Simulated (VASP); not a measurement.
```xyz
6
Lattice="4.9397 0.0000 0.0000 0.0000 4.9397 0.0000 0.0000 0.0000 3.3962" Properties=species:S:1:pos:R:3 pbc="T T T"
Pb     4.9397     4.9397     0.0000
Pb     2.4699     2.4699     1.6981
O      1.5180     1.5180     3.3962
O      3.9879     0.9519     1.6981
O      0.9519     3.9879     1.6981
O      3.4217     3.4217     0.0000
```

Level of theory: LDA (Ceperley-Alder, Perdew-Zunger), VASP's LDA PAW potentials (set 64) (plane waves; VASP). Run with 520 eV cut-off, 5×5×7 Γ-centred mesh, tetrahedra with Blöchl corrections, potentials Pb_d O.

The cores are frozen, which limits the accuracy of field gradients.

Give the principal components of the electric field gradient (V/Å²) and the asymmetry η at each nucleus, with |Vzz| ≥ |Vxx| ≥ |Vyy| and η = (Vyy − Vxx)/Vzz.

| atom | Vxx | Vyy | Vzz | η |
|---|---|---|---|---|
| Pb1 | -110.2 | -35.3 | 145.5 | 0.515 |
| Pb2 | -110.2 | -35.3 | 145.5 | 0.515 |
| O3 | 73.8 | 51.5 | -125.3 | 0.18 |
| O4 | 73.8 | 51.5 | -125.3 | 0.18 |
| O5 | 73.8 | 51.5 | -125.3 | 0.18 |
| O6 | 73.8 | 51.5 | -125.3 | 0.18 |

The compound is PbO2 in the rutile structure. It was relaxed first.
